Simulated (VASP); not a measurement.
# LuZn3 in VASP: a series of runs

The runs below take LuZn3 through single point, with PBEsol.

Program: VASP 6.6.1. These are calculated values, not measurements. Logs are shortened: lines on timing, memory, paths and dates and some standing lists are left out, and cuts for length are marked.

## 1. The cell of the first run

Symmetry: Pm-3m, No. 221, cubic system. The conventional cell has a = 4.110 Å, b = 4.110 Å, c = 4.110 Å, α = 90.00°, β = 90.00°, γ = 90.00°. Within 3.8 Å of Lu (site symmetry m-3m) lie 12 Zn at 2.91 Å. Within 3.8 Å of Zn (site symmetry 4/mmm) lie 4 Lu at 2.91 Å and 8 Zn at 2.91 Å.

## 2. Single point, PBEsol (17.36 Å³/atom)

Contents of INCAR:

```
ALGO = Normal
EDIFF = 1E-6
ENCUT = 520
GGA = PS
ISIF = 2
ISMEAR = 0
LASPH = T
LCHARG = T
LELF = T
LREAL = F
LVHAR = T
LWAVE = F
NBANDS = 38
NELM = 100
PREC = Accurate
SIGMA = 0.05
```

Contents of KPOINTS:

```
k-points
0
Gamma
  8 8 8
```

Contents of POSCAR:

```
LuZn3
1.0
    4.1104746037      0.0000000000      0.0000000000
    0.0000000000      4.1104746037      0.0000000000
    0.0000000000      0.0000000000      4.1104746037
Lu Zn
1 3
Direct
    0.0000000000      0.0000000000      0.0000000000
    0.0000000000      0.5000000000      0.5000000000
    0.5000000000      0.5000000000      0.0000000000
    0.5000000000      0.0000000000      0.5000000000
```

Potentials or basis: VASP PAW PBE potentials, release 64 (Lu, Zn).

Command:

```sh
> cat potpaw_PBE.64/Lu/POTCAR potpaw_PBE.64/Zn/POTCAR > POTCAR
> mpirun -np 1 vasp_std > vasp.out
```

OUTCAR:

```text
EDIFF = 1E-6
   ENCUT = 520
   GGA = PS
   ISIF = 2
   ISMEAR = 0
   LASPH = T
   LREAL = F
   NELM = 100
   PREC = Accurate

 ion  position               nearest neighbor table
   1  0.000  0.000  0.000-   2 2.91   3 2.91   4 2.91   2 2.91   4 2.91   2 2.91   3 2.91   2 2.91
                             3 2.91   4 2.91   4 2.91   3 2.91
   2  0.000  0.500  0.500-   1 2.91   3 2.91   4 2.91   1 2.91   3 2.91   1 2.91   4 2.91   1 2.91
                             3 2.91   4 2.91   3 2.91   4 2.91
   3  0.500  0.500  0.000-   1 2.91   2 2.91   4 2.91   2 2.91   4 2.91   1 2.91   4 2.91   4 2.91
                             1 2.91   2 2.91   2 2.91   1 2.91
   4  0.500  0.000  0.500-   1 2.91   2 2.91   3 2.91   1 2.91   3 2.91   2 2.91   3 2.91   3 2.91
                             1 2.91   2 2.91   1 2.91   2 2.91

  LATTYP: Found a simple cubic cell.
 ALAT       =     4.1104746037

  Lattice vectors:

 A1 = (   4.1104746037,   0.0000000000,   0.0000000000)
 A2 = (   0.0000000000,   4.1104746037,   0.0000000000)
 A3 = (   0.0000000000,   0.0000000000,   4.1104746037)

Analysis of symmetry for initial positions (statically):
=====================================================================
 Subroutine PRICEL returns:
 Original cell was already a primitive cell.

 Routine SETGRP: Setting up the symmetry group for a
 simple cubic supercell.

 Subroutine GETGRP returns: Found 48 space group operations
 (whereof 48 operations were pure point group operations)
 out of a pool of 48 trial point group operations.

The static configuration has the point symmetry O_h .

Analysis of symmetry for dynamics (positions and initial velocities):
=====================================================================
 Subroutine PRICEL returns:
 Original cell was already a primitive cell.

 Routine SETGRP: Setting up the symmetry group for a
 simple cubic supercell.

 Subroutine GETGRP returns: Found 48 space group operations
 (whereof 48 operations were pure point group operations)
 out of a pool of 48 trial point group operations.

The dynamic configuration has the point symmetry O_h .

 Subroutine INISYM returns: Found 48 space group operations
 (whereof 48 operations are pure point group operations),
 and found     1 'primitive' translations

----------------------------------------------------------------------------------------

                                     Primitive cell

  volume of cell :      69.4506

  direct lattice vectors                    reciprocal lattice vectors
     4.110474604  0.000000000  0.000000000     0.243280909  0.000000000  0.000000000
     0.000000000  4.110474604  0.000000000     0.000000000  0.243280909  0.000000000
     0.000000000  0.000000000  4.110474604     0.000000000  0.000000000  0.243280909

  length of vectors
     4.110474604  4.110474604  4.110474604     0.243280909  0.243280909  0.243280909

  position of ions in fractional coordinates (direct lattice)
     0.000000000  0.000000000  0.000000000
     0.000000000  0.500000000  0.500000000
     0.500000000  0.500000000  0.000000000
     0.500000000  0.000000000  0.500000000

  ion indices of the primitive-cell ions
   primitive index   ion index
                 1           1
                 2           2
                 3           3
                 4           4

----------------------------------------------------------------------------------------

 KPOINTS: k-points

Automatic generation of k-mesh.
 Grid dimensions read from file:
 generate k-points for:    8    8    8

 Generating k-lattice:

  Cartesian coordinates                     Fractional coordinates (reciprocal lattice)
     0.030410114  0.000000000  0.000000000     0.125000000  0.000000000  0.000000000
     0.000000000  0.030410114  0.000000000     0.000000000  0.125000000  0.000000000
     0.000000000  0.000000000  0.030410114     0.000000000  0.000000000  0.125000000

  Length of vectors
     0.030410114  0.030410114  0.030410114

  Shift w.r.t. Gamma in fractional coordinates (k-lattice)
     0.000000000  0.000000000  0.000000000

 Subroutine IBZKPT returns following result:
 ===========================================

 Found     35 irreducible k-points:

 Following reciprocal coordinates:
            Coordinates               Weight
  0.000000  0.000000  0.000000      1.000000
  0.125000  0.000000  0.000000      6.000000
  0.250000  0.000000  0.000000      6.000000
  0.375000  0.000000  0.000000      6.000000
  0.500000  0.000000  0.000000      3.000000
  0.125000  0.125000  0.000000     12.000000
[... 16 lines left out ...]
  0.375000  0.375000  0.125000     24.000000
  0.500000  0.375000  0.125000     24.000000
 [... further k-points ...]
   k-points           NKPTS =     35   k-points in BZ     NKDIM =     35   number of bands    NBANDS=     38
   number of dos      NEDOS =    301   number of ions     NIONS =      4
   total plane-waves  NPLWV =  32768
   dimension x,y,z NGX =    32 NGY =   32 NGZ =   32
   dimension x,y,z NGXF=    64 NGYF=   64 NGZF=   64
   ions per type =               1   3
   NGX,Y,Z   is equivalent  to a cutoff of  12.94, 12.94, 12.94 a.u.
   NGXF,Y,Z  is equivalent  to a cutoff of  25.88, 25.88, 25.88 a.u.
 SYSTEM =  unknown system
   PREC   = accura    normal or accurate (medium, high low for compatibility)
   ISTART =      0    job   : 0-new  1-cont  2-samecut
   ICHARG =      2    charge: 1-file 2-atom 10-const
   ISPIN  =      1    spin polarized calculation?
   LNONCOLLINEAR =      F non collinear calculations
   LSORBIT =      F    spin-orbit coupling
   LASPH  =      T    aspherical Exc in radial PAW
   ENCUT  =  520.0 eV  38.22 Ry    6.18 a.u.   7.64  7.64  7.64*2*pi/ulx,y,z
   NELM   =    100;   NELMIN=  2; NELMDL= -5     # of ELM steps
   EDIFF  = 0.1E-05   stopping-criterion for ELM
   LREAL  =      F    real-space projection
[... 7 lines left out ...]
   TEBEG  =    0.0;   TEEND  =   0.0 temperature during run
   PSTRESS=    0.0 pullay stress
   NELECT =      61.0000    total number of electrons
   NUPDOWN=      -1.0000    fix difference up-down
   EMIN   =  10.00;   EMAX   =-10.00  energy-range for DOS
   EFERMI =   0.00;   METHOD = LEGACY
   ISMEAR =     0;   SIGMA  =   0.05  broadening in eV -4-tet -1-fermi 0-gaus
   EFERMI_NEDOS =   21; number of points for ismear=-14 and -15
   IALGO  =     38    algorithm
   IMIX   =      4    mixing-type and parameters
     AMIX     =   0.40;   BMIX     =  1.00
     AMIX_MAG =   1.60;   BMIX_MAG =  1.00
  volume/ion in A,a.u.               =      17.36       117.17
  Fermi-wavevector in a.u.,A,eV,Ry     =   1.567808  2.962727 33.443408  2.458021
  Thomas-Fermi vector in A             =   2.669933
   LORBIT       =      0    0 simple, 1 ext, 2 COOP (PROOUT), +10 PAW based schemes
   GGA     = PS    functional components
   LHFCALC =     F    Hartree Fock is set to
   AEXX    =    0.0000 exact exchange contribution
   IVDW    =     0    specifies the selected vdW correction
   LEPSILON=     F    determine dielectric tensor
   LRPA    =     F    only Hartree local field effects (RPA)
 non-spin polarized calculation
 Gauss-broadening in eV      SIGMA  =   0.05
  energy-cutoff  :      520.00
  volume of cell :       69.45
 maximum number of plane-waves:      1888
 NGX is ok and might be reduce to    32
   NGX = 15   NGY = 15   NGZ = 15

 number of electron      60.9999934 magnetization

 Free energy of the ion-electron system (eV)
  ---------------------------------------------------
  ext. energy  EPLUGINS =         0.00000000
  ---------------------------------------------------
  free energy    TOTEN  =       -10.49346664 eV

  energy without entropy =      -10.48782573  energy(sigma->0) =      -10.49064618

 E-fermi :   2.5763     XC(G=0): -11.7338

 val. band max:        2.5748207738   @ k =   0.3750   0.1250   0.0000
 cond. band min:       2.6042384735   @ k =   0.3750   0.1250   0.1250
 fundamental gap:      0.0294176996
 Fermi energy:         2.5763234675

 k-point     1 :       0.0000    0.0000    0.0000
  band No.  band energies     occupation
      1     -53.2081      2.00000
      2     -23.9073      2.00000
      3     -23.9073      2.00000
      4     -23.9073      2.00000
      5      -6.3551      2.00000
      6      -4.9827      2.00000
[... 30 lines left out ...]
     37       9.6790      0.00000
     38       9.6798      0.00000

 k-point     2 :       0.1250    0.0000    0.0000
  band No.  band energies     occupation
      1     -53.2080      2.00000
      2     -23.9163      2.00000
      3     -23.9069      2.00000
      4     -23.9069      2.00000
      5      -6.1909      2.00000
      6      -4.9538      2.00000
[... 30 lines left out ...]
     37       7.9240      0.00000
     38      10.0432      0.00000

 k-point     3 :       0.2500    0.0000    0.0000
  band No.  band energies     occupation
      1     -53.2077      2.00000
      2     -23.9381      2.00000
      3     -23.9060      2.00000
      4     -23.9060      2.00000
      5      -5.7177      2.00000
      6      -4.8754      2.00000
[... 30 lines left out ...]
     37       8.6428      0.00000
     38      10.6903      0.00000

 k-point     4 :       0.3750    0.0000    0.0000
  band No.  band energies     occupation
      1     -53.2073      2.00000
      2     -23.9597      2.00000
      3     -23.9052      2.00000
      4     -23.9052      2.00000
      5      -5.0659      2.00000
      6      -4.8087      2.00000
[... 30 lines left out ...]
     37       8.4587      0.00000
     38       9.6079      0.00000
[... 703 lines left out ...]
      4     -23.9110      2.00000
      5      -4.8014      2.00000
      6      -4.6946      2.00000
[... 30 lines left out ...]
     37       8.6543      0.00000
     38       9.2729      0.00000

 k-point    23 :       0.3750    0.3750    0.1250
  band No.  band energies     occupation
      1     -53.2065      2.00000
      2     -23.9523      2.00000
      3     -23.9506      2.00000
      4     -23.9102      2.00000
      5      -4.8057      2.00000
      6      -4.7191      2.00000
[... 30 lines left out ...]
     37       9.0211      0.00000
     38       9.2399      0.00000

 k-point    24 :       0.5000    0.3750    0.1250
  band No.  band energies     occupation
      1     -53.2064      2.00000
      2     -23.9594      2.00000
      3     -23.9502      2.00000
      4     -23.9097      2.00000
      5      -4.7615      2.00000
      6      -4.7205      2.00000
[... 30 lines left out ...]
     37       8.8311      0.00000
     38       9.2905      0.00000

 [... further k-points ...]

------------------------ aborting loop because EDIFF is reached ----------------------------------------

  FORCE on cell =-STRESS in cart. coord.  units (eV):
  Direction    XX          YY          ZZ          XY          YZ          ZX
  --------------------------------------------------------------------------------------
  -------------------------------------------------------------------------------------
  Total        0.1487333      0.1487333      0.1487333     -0.0000000      0.0000000     -0.0000000
  in kB        3.4311755      3.4311755      3.4311755     -0.0000000      0.0000000     -0.0000000
  external PRESSURE =       3.4311755 kB  Pullay stress =       0.0000000 kB

 VOLUME and BASIS-vectors are now :
 -----------------------------------------------------------------------------
  energy-cutoff  :      520.00
  volume of cell :       69.45
      direct lattice vectors                 reciprocal lattice vectors
     4.110474604  0.000000000  0.000000000     0.243280909  0.000000000  0.000000000
     0.000000000  4.110474604  0.000000000     0.000000000  0.243280909  0.000000000
     0.000000000  0.000000000  4.110474604     0.000000000  0.000000000  0.243280909

 POSITION                                       TOTAL-FORCE (eV/Angst)
 -----------------------------------------------------------------------------------
      0.00000      0.00000      0.00000         0.000000      0.000000      0.000000
      0.00000      2.05524      2.05524         0.000000      0.000000      0.000000
      2.05524      2.05524      0.00000         0.000000      0.000000      0.000000
      2.05524      0.00000      2.05524         0.000000      0.000000      0.000000
 -----------------------------------------------------------------------------------
    total drift:                                0.000000     -0.000000     -0.000000

  FREE ENERGIE OF THE ION-ELECTRON SYSTEM (eV)
  ---------------------------------------------------
  free  energy   TOTEN  =       -10.4934666378 eV

  energy  without entropy=      -10.4878257305  energy(sigma->0) =      -10.49064618
```

Run time: 29 s. Hardware: 1 thread of Intel Xeon 6975P-C (Granite Rapids), shared host; peak memory 0.22 GiB.

What came out:

| Property | Result |
| --- | --- |
| Free energy | -10.4935 eV |
| Pressure | 0.3 GPa |
| Band gap on the k mesh | zero (an odd number of electrons rules out a gap without spin polarisation) |

Levels at points of the mesh, in eV from the Fermi level:
```tsv
k point	band 28	band 29	band 30	band 31	band 32	band 33
(0.00, 0.00, 0.00)	-0.96	-0.96	0.29	0.29	0.29	3.69
(0.50, 0.00, 0.00)	-4.56	-0.14	-0.14	-0.08	2.11	3.56
(0.50, 0.50, 0.00)	-3.54	-3.54	-3.28	0.93	0.93	3.74
(0.50, 0.50, 0.50)	-2.89	-2.89	-2.24	-1.02	-1.02	-1.02
```

Caveat: the PAW data sets were made with another functional, which shifts forces and pressure a little; spin-orbit coupling is left out, which moves the levels of the heavy elements.

## 3. Single point, PBEsol (17.71 Å³/atom)

This run uses another cell than the first one, of 17.71 Å³/atom.

Contents of INCAR:

```
SYSTEM = LuZn3
  PREC = Accurate
  ENCUT = 520
  EDIFF = 1E-6
  ISMEAR = 0
  SIGMA = 0.05
  LREAL = .FALSE.
  LASPH = .TRUE.
  NELM = 100
  ALGO = Normal
  ISIF = 2
  LWAVE = .FALSE.
  LCHARG = .FALSE.
  GGA = PS
  NBANDS = 38
```

Contents of KPOINTS:

```
Automatic mesh
0
G
  8 8 8
  0 0 0
```

Contents of POSCAR:

```
LuZn3
1.0
    4.1376970832      0.0000000000      0.0000000000
    0.0000000000      4.1376970832      0.0000000000
    0.0000000000      0.0000000000      4.1376970832
Lu Zn
1 3
Direct
    0.0000000000      0.0000000000      0.0000000000
    0.0000000000      0.5000000000      0.5000000000
    0.5000000000      0.5000000000      0.0000000000
    0.5000000000      0.0000000000      0.5000000000
```

Potentials or basis: VASP PAW PBE potentials, release 64 (Lu, Zn).

Command:

```sh
> cat potpaw_PBE.64/Lu/POTCAR potpaw_PBE.64/Zn/POTCAR > POTCAR
> mpirun -np 1 vasp_std > vasp.out
```

OUTCAR:

```text
SYSTEM = LuZn3
   PREC = Accurate
   ENCUT = 520
   EDIFF = 1E-6
   ISMEAR = 0
   LREAL = .FALSE.
   LASPH = .TRUE.
   NELM = 100
   ISIF = 2
   GGA = PS

 ion  position               nearest neighbor table
   1  0.000  0.000  0.000-   2 2.93   3 2.93   4 2.93   2 2.93   4 2.93   2 2.93   3 2.93   2 2.93
                             3 2.93   4 2.93   4 2.93   3 2.93
   2  0.000  0.500  0.500-   1 2.93   3 2.93   4 2.93   1 2.93   3 2.93   1 2.93   4 2.93   1 2.93
                             3 2.93   4 2.93   3 2.93   4 2.93
   3  0.500  0.500  0.000-   1 2.93   2 2.93   4 2.93   2 2.93   4 2.93   1 2.93   4 2.93   4 2.93
                             1 2.93   2 2.93   2 2.93   1 2.93
   4  0.500  0.000  0.500-   1 2.93   2 2.93   3 2.93   1 2.93   3 2.93   2 2.93   3 2.93   3 2.93
                             1 2.93   2 2.93   1 2.93   2 2.93

  LATTYP: Found a simple cubic cell.
 ALAT       =     4.1376970832

  Lattice vectors:

 A1 = (   4.1376970832,   0.0000000000,   0.0000000000)
 A2 = (   0.0000000000,   4.1376970832,   0.0000000000)
 A3 = (   0.0000000000,   0.0000000000,   4.1376970832)

Analysis of symmetry for initial positions (statically):
=====================================================================
 Subroutine PRICEL returns:
 Original cell was already a primitive cell.
[... 179 lines left out ...]
 fundamental gap:      0.0090719062
 Fermi energy:         2.4811192817

 k-point     1 :       0.0000    0.0000    0.0000
  band No.  band energies     occupation
      1     -53.3738      2.00000
      2     -24.0652      2.00000
      3     -24.0652      2.00000
      4     -24.0652      2.00000
      5      -6.3487      2.00000
      6      -5.0347      2.00000
[... 973 lines left out ...]
     37       8.6404      0.00000
     38       9.0533      0.00000

 [... further k-points ...]

------------------------ aborting loop because EDIFF is reached ----------------------------------------

  FORCE on cell =-STRESS in cart. coord.  units (eV):
  Direction    XX          YY          ZZ          XY          YZ          ZX
  --------------------------------------------------------------------------------------
  -------------------------------------------------------------------------------------
  Total       -0.5210342     -0.5210342     -0.5210342      0.0000000      0.0000000     -0.0000000
  in kB      -11.7842181    -11.7842181    -11.7842181      0.0000000      0.0000000     -0.0000000
  external PRESSURE =     -11.7842181 kB  Pullay stress =       0.0000000 kB

 VOLUME and BASIS-vectors are now :
 -----------------------------------------------------------------------------
  energy-cutoff  :      520.00
  volume of cell :       70.84
      direct lattice vectors                 reciprocal lattice vectors
     4.137697083  0.000000000  0.000000000     0.241680331  0.000000000  0.000000000
     0.000000000  4.137697083  0.000000000     0.000000000  0.241680331  0.000000000
     0.000000000  0.000000000  4.137697083     0.000000000  0.000000000  0.241680331

 POSITION                                       TOTAL-FORCE (eV/Angst)
 -----------------------------------------------------------------------------------
      0.00000      0.00000      0.00000         0.000000      0.000000      0.000000
      0.00000      2.06885      2.06885         0.000000      0.000000      0.000000
      2.06885      2.06885      0.00000         0.000000      0.000000      0.000000
      2.06885      0.00000      2.06885         0.000000      0.000000      0.000000
 -----------------------------------------------------------------------------------
    total drift:                                0.000000     -0.000000     -0.000000

  FREE ENERGIE OF THE ION-ELECTRON SYSTEM (eV)
  ---------------------------------------------------
  free  energy   TOTEN  =       -10.4902011416 eV

  energy  without entropy=      -10.4845961199  energy(sigma->0) =      -10.48739863
```

OSZICAR:

```text
N       E                     dE             d eps       ncg     rms          rms(c)
DAV:   1     0.382784304387E+03    0.38278E+03   -0.26518E+04  3520   0.468E+03
DAV:   2     0.326413506500E+02   -0.35014E+03   -0.33847E+03  2706   0.547E+02
DAV:   3    -0.907439221693E+01   -0.41716E+02   -0.41091E+02  2860   0.161E+02
DAV:   4    -0.112056789061E+02   -0.21313E+01   -0.21179E+01  3470   0.349E+01
DAV:   5    -0.112717055065E+02   -0.66027E-01   -0.65961E-01  3422   0.525E+00    0.653E+00
DAV:   6    -0.105469803893E+02    0.72473E+00   -0.36839E+00  3748   0.336E+01    0.423E+00
DAV:   7    -0.105083303130E+02    0.38650E-01   -0.42870E-01  3308   0.870E+00    0.196E+00
DAV:   8    -0.104914977050E+02    0.16833E-01   -0.54489E-02  3370   0.178E+00    0.237E-01
DAV:   9    -0.104902144143E+02    0.12833E-02   -0.72774E-03  3674   0.131E+00    0.976E-02
DAV:  10    -0.104902016625E+02    0.12752E-04   -0.91280E-04  3564   0.391E-01    0.298E-02
DAV:  11    -0.104902008964E+02    0.76613E-06   -0.99666E-05  3806   0.102E-01    0.135E-02
DAV:  12    -0.104902010675E+02   -0.17108E-06   -0.10128E-05  3842   0.439E-02    0.394E-03
DAV:  13    -0.104902011416E+02   -0.74127E-07   -0.23700E-06  2488   0.147E-02
   1 F= -.10490201E+02 E0= -.10487399E+02  d E =-.560502E-02
```

It took 28 s on 1 thread of Intel Xeon 6975P-C (Granite Rapids), shared host; peak memory 0.23 GiB.

What came out:

| Property | Result |
| --- | --- |
| Free energy | -10.4902 eV |
| Pressure | -1.2 GPa |
| Band gap on the k mesh | zero (an odd number of electrons rules out a gap without spin polarisation) |

Caveat: the PAW data sets were made with another functional, which shifts forces and pressure a little; spin-orbit coupling is left out, which moves the levels of the heavy elements.

(Continued in part 2 of 2.)

The gap in the log of VASP goes by the Fermi energy; the results here count the filled bands.